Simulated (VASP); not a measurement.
# IrS (P-6m2) in VASP: a series of runs

Runs on IrS. Level: PBE0(alpha). Tasks: single point.

Program: VASP 6.6.1. These are calculated values, not measurements. Logs are shortened: lines on timing, memory, paths and dates and some standing lists are left out, and cuts for length are marked.

## 1. The crystal as given

The structure is hexagonal, space group P-6m2 (No. 187). The conventional cell has a = 3.490 Å, b = 3.490 Å, c = 4.346 Å, α = 90.00°, β = 90.00°, γ = 120.00°. Around Ir (site symmetry -6m2) lie 6 S at 2.96 Å. S (site symmetry -6m2) has 6 Ir at 2.96 Å as nearest neighbours.

The cell was built by a generator and needn't be a form met in nature.

## 2. Single point, PBE0(alpha)

POSCAR reads:

```
IrS
1.0
    3.4896986500      0.0000000000      0.0000000000
   -1.7448493200      3.0221676800      0.0000000000
    0.0000000000      0.0000000000      4.3456873700
Ir S
1 1
Direct
    0.0000000000      0.0000000000      0.5000000000
    0.6666666700      0.3333333300      0.0000000000
```

INCAR.step1 reads:

```
ALGO     = Normal         # electronic algorithm
EDIFF    = 1E-5           # SCF threshold, eV
ENCUT    = 520            # plane-wave cutoff, eV
GGA      = PE             # functional
ISIF     = 2              # what is computed and relaxed
ISMEAR   = -1             # smearing method
LASPH    = True           # aspherical terms in the spheres
LCHARG   = False          # write CHGCAR
LREAL    = False          # projectors in reciprocal space
LWAVE    = True           # write WAVECAR
NELM     = 60             # most SCF steps
PREC     = Accurate       # precision mode
SIGMA    = 0.05           # smearing width, eV
```

INCAR.step2 reads:

```
AEXX     = 0.2            # exact-exchange fraction
ALGO     = Normal         # electronic algorithm
EDIFF    = 1E-6           # SCF threshold, eV
ENCUT    = 520            # plane-wave cutoff, eV
GGA      = PE             # functional
HFRCUT   = -1           
ISIF     = 2              # what is computed and relaxed
ISMEAR   = -1             # smearing method
ISTART   = 1            
LASPH    = True           # aspherical terms in the spheres
LCHARG   = False          # write CHGCAR
LHFCALC  = True           # exact exchange
LREAL    = False          # projectors in reciprocal space
LWAVE    = False          # write WAVECAR
NELM     = 60             # most SCF steps
PREC     = Accurate       # precision mode
PRECFOCK = Fast         
SIGMA    = 0.05           # smearing width, eV
```

KPOINTS reads:

```
k-points
0
Gamma
  5 5 3
```

Potentials or basis: VASP PAW PBE potentials, release 64 (Ir, S).

On the command line:

```bash
$ cat potpaw_PBE.64/Ir/POTCAR potpaw_PBE.64/S/POTCAR > POTCAR
$ cp INCAR.step1 INCAR
$ mpirun -np 1 vasp_std > vasp.out
$ cp INCAR.step2 INCAR
$ mpirun -np 1 vasp_std > vasp.out
```

OUTCAR:

```text
AEXX = 0.2
   EDIFF = 1E-6
   ENCUT = 520
   GGA = PE
   ISIF = 2
   ISMEAR = -1
   ISTART = 1
   LASPH = True
   LHFCALC = True
   LREAL = False
   NELM = 60
   PREC = Accurate
   PRECFOCK = Fast

 ion  position               nearest neighbor table
   1  0.000  0.000  0.500-   2 2.96   2 2.96   2 2.96   2 2.96   2 2.96   2 2.96
   2  0.667  0.333  0.000-   1 2.96   1 2.96   1 2.96   1 2.96   1 2.96   1 2.96

  LATTYP: Found a hexagonal cell.
 ALAT       =     3.4896986500
 C/A-ratio  =     1.2452901542

  Lattice vectors:

 A1 = (   3.4896986500,   0.0000000000,   0.0000000000)
 A2 = (  -1.7448493200,   3.0221676800,   0.0000000000)
 A3 = (   0.0000000000,   0.0000000000,   4.3456873700)

Analysis of symmetry for initial positions (statically):
=====================================================================
 Subroutine PRICEL returns:
 Original cell was already a primitive cell.

 Routine SETGRP: Setting up the symmetry group for a
 hexagonal supercell.

 Subroutine GETGRP returns: Found 12 space group operations
 (whereof 12 operations were pure point group operations)
 out of a pool of 24 trial point group operations.

The static configuration has the point symmetry D_3h.

Analysis of symmetry for dynamics (positions and initial velocities):
=====================================================================
 Subroutine PRICEL returns:
 Original cell was already a primitive cell.

 Routine SETGRP: Setting up the symmetry group for a
 hexagonal supercell.

 Subroutine GETGRP returns: Found 12 space group operations
 (whereof 12 operations were pure point group operations)
 out of a pool of 24 trial point group operations.

The dynamic configuration has the point symmetry D_3h.

 Subroutine INISYM returns: Found 12 space group operations
 (whereof 12 operations are pure point group operations),
 and found     1 'primitive' translations

----------------------------------------------------------------------------------------

                                     Primitive cell

  volume of cell :      45.8316

  direct lattice vectors                    reciprocal lattice vectors
     3.489698650  0.000000000  0.000000000     0.286557695  0.165444162  0.000000000
    -1.744849320  3.022167680  0.000000000     0.000000000  0.330888325  0.000000000
     0.000000000  0.000000000  4.345687370     0.000000000  0.000000000  0.230113194

  length of vectors
     3.489698650  3.489698645  4.345687370     0.330888324  0.330888325  0.230113194

  position of ions in fractional coordinates (direct lattice)
[... 81 lines left out ...]
   IALGO  =     38    algorithm
   IMIX   =      1    mixing-type and parameters
     AMIX     =   0.40;   BMIX     =  1.00
     AMIX_MAG =   1.60;   BMIX_MAG =  1.00
  volume/ion in A,a.u.               =      22.92       154.64
  Fermi-wavevector in a.u.,A,eV,Ry     =   1.128194  2.131977 17.317776  1.272821
  Thomas-Fermi vector in A             =   2.264883
   LORBIT       =      0    0 simple, 1 ext, 2 COOP (PROOUT), +10 PAW based schemes
   GGA     = PE    functional components
   LHFCALC =     T    Hartree Fock is set to
   PRECFOCK=fast      Normal, Fast or Accurate (Low or Medium for compatibility)
   ENCUT4O =  -1.0   cutoff for four orbital integrals eV
   NKREDX  =     1    reduce k-point grid by
   NKREDY  =     1    reduce k-point grid by
   NKREDZ  =     1    reduce k-point grid by
   AEXX    =    0.2000 exact exchange contribution
   HFSCREEN=    0.0000 screening length (either q_TF or 0.3 A-1)
   HFSCREENC=   0.0000 screening length for correlation (either q_TF or 0.3 A-1)
   ENCUTFOCK=  -1.0 apply spherical cutoff to Coloumb kernel
   IVDW    =     0    specifies the selected vdW correction
   LEPSILON=     F    determine dielectric tensor
   LRPA    =     F    only Hartree local field effects (RPA)
 non-spin polarized calculation
  energy-cutoff  :      520.00
  volume of cell :       45.83
 maximum number of plane-waves:      1265
 NGX is ok and might be reduce to    28
  NGX = 16; NGY = 16; NGZ = 20

 number of electron      14.9999997 magnetization

 Free energy of the ion-electron system (eV)
  ---------------------------------------------------
  ext. energy  EPLUGINS =         0.00000000
  ---------------------------------------------------
  free energy    TOTEN  =       -11.90067236 eV

  energy without entropy =      -11.88927169  energy(sigma->0) =      -11.89497203

 E-fermi :   3.2754     XC(G=0):  -8.5698

 val. band max:        3.2484722298   @ k =   0.4000   0.0000   0.3333
 cond. band min:       3.6001261958   @ k =   0.4000   0.0000   0.0000
 fundamental gap:      0.3516539660
 Fermi energy:         3.2753519675

 k-point     1 :       0.0000    0.0000    0.0000
  band No.  band energies     occupation
      1     -11.4836      2.00000
      2      -0.3810      2.00000
      3      -0.3616      2.00000
      4       0.7764      2.00000
      5       0.7764      2.00000
      6       2.1892      2.00000
      7       2.1892      2.00000
      8       3.7846      0.00008
      9       4.1609      0.00000
     10       4.1609      0.00000
     11      12.2630      0.00000
[... 113 lines left out ...]
 k-point    10 :       0.4000    0.2000    0.3333
  band No.  band energies     occupation
      1     -10.1877      2.00000
      2      -1.7824      2.00000
      3      -1.0542      2.00000
      4      -0.4609      2.00000
      5       1.2224      2.00000
      6       2.1781      2.00000
      7       2.4566      2.00000
      8       3.9973      0.00000
      9       4.4474      0.00000
     10       6.3721      0.00000
     11       9.3634      0.00000

------------------------ aborting loop because EDIFF is reached ----------------------------------------

  FORCE on cell =-STRESS in cart. coord.  units (eV):
  Direction    XX          YY          ZZ          XY          YZ          ZX
  --------------------------------------------------------------------------------------
  -------------------------------------------------------------------------------------
  Total       -7.5893049     -7.5893049    -12.2020295     -0.0000000     -0.0000000      0.0000000
  in kB     -265.3063351   -265.3063347   -426.5576062     -0.0000004     -0.0000000      0.0000000
  external PRESSURE =    -319.0567587 kB  Pullay stress =       0.0000000 kB

 VOLUME and BASIS-vectors are now :
 -----------------------------------------------------------------------------
  energy-cutoff  :      520.00
  volume of cell :       45.83
      direct lattice vectors                 reciprocal lattice vectors
     3.489698650  0.000000000  0.000000000     0.286557695  0.165444162  0.000000000
    -1.744849320  3.022167680  0.000000000     0.000000000  0.330888325  0.000000000
     0.000000000  0.000000000  4.345687370     0.000000000  0.000000000  0.230113194

 POSITION                                       TOTAL-FORCE (eV/Angst)
 -----------------------------------------------------------------------------------
      0.00000      0.00000      2.17284         0.000000      0.000000      0.000000
      1.74485      1.00739      0.00000        -0.000000      0.000000      0.000000
 -----------------------------------------------------------------------------------
    total drift:                               -0.000011      0.000014      0.000000

  FREE ENERGIE OF THE ION-ELECTRON SYSTEM (eV)
  ---------------------------------------------------
  free  energy   TOTEN  =       -11.9006723592 eV

  energy  without entropy=      -11.8892716913  energy(sigma->0) =      -11.89497203
```

Wall time 92 s (1 thread of Intel Xeon 6975P-C (Granite Rapids), shared host); peak memory 0.17 GiB.

Results:

* Free energy: -11.9007 eV
* Pressure: -31.9 GPa
* Band gap on the k mesh: none (metal or under the smearing width)

Stress tensor (GPa, compression positive):
```
-26.53   0.00   0.00
  0.00 -26.53   0.00
  0.00   0.00 -42.66
```

Caveat: the k mesh is coarse (spacing up to 0.48 Å⁻¹), so the values aren't converged, least of all with exact exchange; the pressure on the cell as given is tens of GPa; the PAW data sets were made with another functional, which shifts forces and pressure a little.

## 3. Single point, PBE0(alpha)

POSCAR is that of step 2.

INCAR.step1 is that of step 2.

INCAR.step2, as its differences from that of step 2:

```diff
@@ -1,2 +1,2 @@
-AEXX     = 0.2            # exact-exchange fraction
+AEXX     = 0.25           # exact-exchange fraction
 ALGO     = Normal         # electronic algorithm
```

KPOINTS is that of step 2.

Potentials or basis: VASP PAW PBE potentials, release 64 (Ir, S).

On the command line:

```bash
$ cat potpaw_PBE.64/Ir/POTCAR potpaw_PBE.64/S/POTCAR > POTCAR
$ cp INCAR.step1 INCAR
$ mpirun -np 1 vasp_std > vasp.out
$ cp INCAR.step2 INCAR
$ mpirun -np 1 vasp_std > vasp.out
```

Run time: 99 s. Hardware: 1 thread of Intel Xeon 6975P-C (Granite Rapids), shared host; peak memory 0.17 GiB.

Results (log left out):

| Item | Value |
| --- | --- |
| Free energy | -12.4959 eV |
| Pressure | -32.9 GPa |
| Band gap on the k mesh | none (metal or under the smearing width) |

Stress tensor (GPa, compression positive):
```
-27.12   0.00   0.00
  0.00 -27.12   0.00
  0.00   0.00 -44.32
```

Levels at points of the mesh, in eV from the Fermi level:
| k point | band 3 | band 4 | band 5 | band 6 | band 7 | band 8 | band 9 | band 10 | band 11 |
| --- | --- | --- | --- | --- | --- | --- | --- | --- | --- |
| (0.00, 0.00, 0.00) | -3.81 | -2.67 | -2.67 | -1.19 | -1.19 | 0.66 | 0.99 | 0.99 | 9.22 |

Caveat: the k mesh is coarse (spacing up to 0.48 Å⁻¹), so the values aren't converged, least of all with exact exchange; the pressure on the cell as given is tens of GPa; the PAW data sets were made with another functional, which shifts forces and pressure a little.

(Part 1 of 2 ends here.)
